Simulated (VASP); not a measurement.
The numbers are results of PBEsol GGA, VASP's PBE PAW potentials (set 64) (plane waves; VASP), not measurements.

The input files of a VASP run:

File POSCAR:
```
ZnCl2
10.886690
  0.3385216259   0.0000000000   0.0000000000
  0.0000000000   0.3385216259   0.0000000000
  0.0000000000   0.0000000000   1.0000000000
Zn Cl
2 4
direct
  0.0000000000   0.0000000000   0.0000000000
  0.5000000000   0.5000000000   0.5000000000
  0.5000000000   0.0000000000   0.1231400000
  0.5000000000   0.0000000000   0.6231400000
  0.0000000000   0.5000000000   0.3768600000
  0.0000000000   0.5000000000   0.8768600000
```

### INCAR
```
! general
SYSTEM  = ZnCl2
PREC    = Accurate
ENCUT   = 300
LREAL   = .FALSE.
LASPH   = .TRUE.

! electronic loop
EDIFF   = 1E-6
NELM    = 100
ALGO    = Normal
LMAXMIX = 4

! smearing
ISMEAR  = 0
SIGMA   = 0.01

! functional
GGA     = PS

! ions
ISIF    = 2

! output
LWAVE   = .FALSE.
LCHARG  = .FALSE.
```

KPOINTS:
```
Automatic mesh
0
Gamma
6 6 2
0 0 0
```

POTCAR, in this order: Zn Cl (PBE.64 set). Program: vasp_std.

Output

**OSZICAR**
```
       N       E                     dE             d eps       ncg     rms          rms(c)
DAV:   1     0.359853937071E+03    0.35985E+03   -0.17971E+04  1240   0.118E+03
DAV:   2     0.188817675043E+02   -0.34097E+03   -0.33012E+03  1538   0.308E+02
DAV:   3    -0.180085524387E+02   -0.36890E+02   -0.36764E+02  1471   0.112E+02
DAV:   4    -0.187799676066E+02   -0.77142E+00   -0.77068E+00  1464   0.190E+01
DAV:   5    -0.187952267310E+02   -0.15259E-01   -0.15257E-01  1478   0.254E+00    0.110E+01
DAV:   6    -0.178580604807E+02    0.93717E+00   -0.17748E+00  1897   0.495E+01    0.841E+00
DAV:   7    -0.178807753986E+02   -0.22715E-01   -0.24476E+00  1521   0.954E+00    0.254E+00
DAV:   8    -0.178360801969E+02    0.44695E-01   -0.38408E-01  1649   0.917E+00    0.777E-01
DAV:   9    -0.178345218675E+02    0.15583E-02   -0.60588E-02  1626   0.487E+00    0.281E-01
DAV:  10    -0.178348968727E+02   -0.37501E-03   -0.83881E-03  1629   0.127E+00    0.889E-02
DAV:  11    -0.178351163362E+02   -0.21946E-03   -0.12198E-03  1465   0.227E-01    0.551E-02
DAV:  12    -0.178352252256E+02   -0.10889E-03   -0.19713E-04  1704   0.241E-01    0.369E-02
DAV:  13    -0.178351982210E+02    0.27005E-04   -0.13366E-04  1865   0.209E-01    0.630E-03
DAV:  14    -0.178352005970E+02   -0.23760E-05   -0.18974E-05  1498   0.270E-02    0.869E-03
DAV:  15    -0.178352017963E+02   -0.11993E-05   -0.22051E-06  1150   0.128E-02    0.417E-03
DAV:  16    -0.178352017076E+02    0.88777E-07   -0.10510E-06   949   0.201E-02
   1 F= -.17835202E+02 E0= -.17835202E+02  d E =-.120965E-26
```

File OUTCAR:
```
------------------------ aborting loop because EDIFF is reached ----------------------------------------
  FORCE on cell =-STRESS in cart. coord.  units (eV):
  Direction    XX          YY          ZZ          XY          YZ          ZX
  --------------------------------------------------------------------------------------
  Total       -0.8397667     -0.8397667     -0.4275132      0.0000000      0.0000000      0.0000000
  in kB       -9.0993177     -9.0993177     -4.6323325      0.0000000      0.0000000      0.0000000
  external PRESSURE =      -7.6103226 kB  Pullay stress =       0.0000000 kB
  volume of cell :      147.86
      direct lattice vectors                 reciprocal lattice vectors
     3.685380000  0.000000000  0.000000000     0.271342440  0.000000000  0.000000000
     0.000000000  3.685380000  0.000000000     0.000000000  0.271342440  0.000000000
     0.000000000  0.000000000 10.886690000     0.000000000  0.000000000  0.091855284
  FREE ENERGIE OF THE ION-ELECTRON SYSTEM (eV)
  ---------------------------------------------------
  free  energy   TOTEN  =       -17.8352017076 eV

  energy  without entropy=      -17.8352017076  energy(sigma->0) =      -17.83520171
```
(Selected blocks of OUTCAR.)

File OUTCAR:
```
 val. band max:       -0.7839236615   @ k =   0.0000   0.0000   0.0000

 cond. band min:       2.9664233433   @ k =   0.0000   0.0000   0.0000


 Fermi energy:        -0.7109727127

 k-point     1 :       0.0000    0.0000    0.0000
  band No.  band energies     occupation
      1     -14.8369      2.00000
      2     -14.6636      2.00000
      3     -14.3416      2.00000
      4     -14.1432      2.00000
      5      -6.0696      2.00000
      6      -6.0696      2.00000
      7      -6.0538      2.00000
      8      -6.0538      2.00000
      9      -5.9028      2.00000
     10      -5.8445      2.00000
     11      -5.7731      2.00000
     12      -5.7623      2.00000
     13      -5.4550      2.00000
     14      -5.4549      2.00000
     15      -3.9225      2.00000
     16      -3.4442      2.00000
     17      -2.2715      2.00000
     18      -2.2715      2.00000
     19      -2.0793      2.00000
     20      -2.0793      2.00000
     21      -1.8407      2.00000
     22      -1.0453      2.00000
     23      -1.0453      2.00000
     24      -0.9225      2.00000
     25      -0.7839      2.00000
     26      -0.7839      2.00000
     27       2.9664      0.00000
     28       4.1823      0.00000
     29       4.9224      0.00000
     30       5.2851      0.00000
     31       7.8502      0.00000

 k-point     2 :       0.1667    0.0000    0.0000
  band No.  band energies     occupation
      1     -14.7475      2.00000
      2     -14.5922      2.00000
      3     -14.3097      2.00000
      4     -14.1376      2.00000
      5      -6.0611      2.00000
      6      -6.0607      2.00000
      7      -6.0568      2.00000
      8      -6.0471      2.00000
      9      -5.8463      2.00000
     10      -5.7657      2.00000
     11      -5.7517      2.00000
     12      -5.6916      2.00000
     13      -5.4852      2.00000
     14      -5.4848      2.00000
     15      -3.9577      2.00000
     16      -3.7521      2.00000
     17      -2.8257      2.00000
...
```

At this cut-off the stress carries a Pulay error, which pulls relaxed volumes low.

The structure comes from a computed database's ZnCl2 entry (P4_2/nmc); how it stands against other phases isn't given here. The cell was not relaxed at this level.
